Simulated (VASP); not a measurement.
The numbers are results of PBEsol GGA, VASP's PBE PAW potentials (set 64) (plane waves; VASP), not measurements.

VASP input:

**INCAR**
```
! general
SYSTEM   =  PtSe
PREC     =  Accurate
ENCUT    =  400
LREAL    =  F
LASPH    =  T
ICHARG   =  11

! electronic loop
EDIFF    =  1E-7
NELM     =  100
ALGO     =  Normal
LMAXMIX  =  6

! smearing
ISMEAR   =  0
SIGMA    =  0.05

! functional
GGA      =  PS

! output
LWAVE    =  F
LCHARG   =  F
LORBIT   =  11
```

File POSCAR:
```
PtSe
1
    0.0000000000     2.6048189368     2.6048189368
    2.6048189368     0.0000000000     2.6048189368
    2.6048189368     2.6048189368     0.0000000000
Pt Se
1 1
Direct
  0.0000000000   0.0000000000   0.0000000000
  0.5000000000   0.5000000000   0.5000000000
```

File KPOINTS:
```
k-points along high-symmetry lines
15
Line-mode
Reciprocal
  0.000000   0.000000   0.000000 ! GAMMA
  0.500000   0.000000   0.500000 ! X

  0.500000   0.000000   0.500000 ! X
  0.625000   0.250000   0.625000 ! U

  0.375000   0.375000   0.750000 ! K
  0.000000   0.000000   0.000000 ! GAMMA

  0.000000   0.000000   0.000000 ! GAMMA
  0.500000   0.500000   0.500000 ! L

  0.500000   0.500000   0.500000 ! L
  0.500000   0.250000   0.750000 ! W

  0.500000   0.250000   0.750000 ! W
  0.500000   0.000000   0.500000 ! X
```

POTCAR, in this order: Pt Se (PBE.64 set). Program: vasp_std. Read from the step before: CHGCAR.

The run wrote:

### OSZICAR
```
       N       E                     dE             d eps       ncg     rms          rms(c)
DAV:   1     0.589702174603E+02    0.58970E+02   -0.65892E+03  2312   0.951E+02
DAV:   2    -0.830497617175E+01   -0.67275E+02   -0.61913E+02  2528   0.201E+02
DAV:   3    -0.100595342109E+02   -0.17546E+01   -0.17227E+01  2592   0.322E+01
DAV:   4    -0.100698475201E+02   -0.10313E-01   -0.10309E-01  2620   0.280E+00
DAV:   5    -0.100699743415E+02   -0.12682E-03   -0.12682E-03  2620   0.308E-01
DAV:   6    -0.100699766271E+02   -0.22857E-05   -0.22863E-05  2624   0.396E-02
DAV:   7    -0.100699766731E+02   -0.45977E-07   -0.45833E-07  2500   0.549E-03
   1 F= -.10069977E+02 E0= -.10068663E+02  d E =-.262735E-02
```

OUTCAR:
```
 val. band max:        6.8734442669   @ k =   0.2946   0.2946   0.5893

 cond. band min:       6.9051472208   @ k =   0.1071   0.1071   0.2143



 k-point     1 :       0.0000    0.0000    0.0000
  band No.  band energies     occupation
      1      -7.5943      2.00000
      2       4.6286      2.00000
      3       4.6286      2.00000
      4       4.6286      2.00000
      5       4.6450      2.00000
      6       4.6450      2.00000
      7       6.5020      2.00000
      8       6.5020      2.00000
      9       6.5020      2.00000
     10       9.5457      0.00000
     11      17.5326      0.00000
     12      19.6378      0.00000

 k-point     2 :       0.0357    0.0000    0.0357
  band No.  band energies     occupation
      1      -7.5729      2.00000
      2       4.4554      2.00000
      3       4.6046      2.00000
      4       4.6046      2.00000
      5       4.6147      2.00000
      6       4.6513      2.00000
      7       6.5364      2.00000
      8       6.5364      2.00000
      9       6.5596      2.00000
     10       9.7592      0.00000
     11      17.4813      0.00000
     12      19.4486      0.00000

 k-point     3 :       0.0714    0.0000    0.0714
  band No.  band energies     occupation
      1      -7.5096      2.00000
      2       4.0015      2.00000
      3       4.5413      2.00000
      4       4.5414      2.00000
      5       4.5739      2.00000
      6       4.6698      2.00000
      7       6.6280      2.00000
      8       6.6280      2.00000
      9       6.6749      2.00000
     10      10.3389      0.00000
     11      17.3560      0.00000
     12      19.0576      0.00000

 k-point     4 :       0.1071    0.0000    0.1071
  band No.  band energies     occupation
      1      -7.4077      2.00000
      2       3.4508      2.00000
      3       4.4584      2.00000
      4       4.4584      2.00000
      5       4.5092      2.00000
      6       4.6997      2.00000
      7       6.7501      1.99997
...
```

PtSe is a metal here: bands 7 to 9 cross the Fermi level. The "val. band max" and "cond. band min" in the log only sort the sampled states by filling, and their difference is no band gap.

The density is held fixed in this step, so its total energy and stress have no physical meaning. Unless said otherwise, spin-orbit coupling is left out, though it shifts the bands of the heavy elements here.

The structure was generated: PtSe was put into the rock salt type (Fm-3m), which need not be its known phase. It was relaxed first, which changed the volume by -16 %.
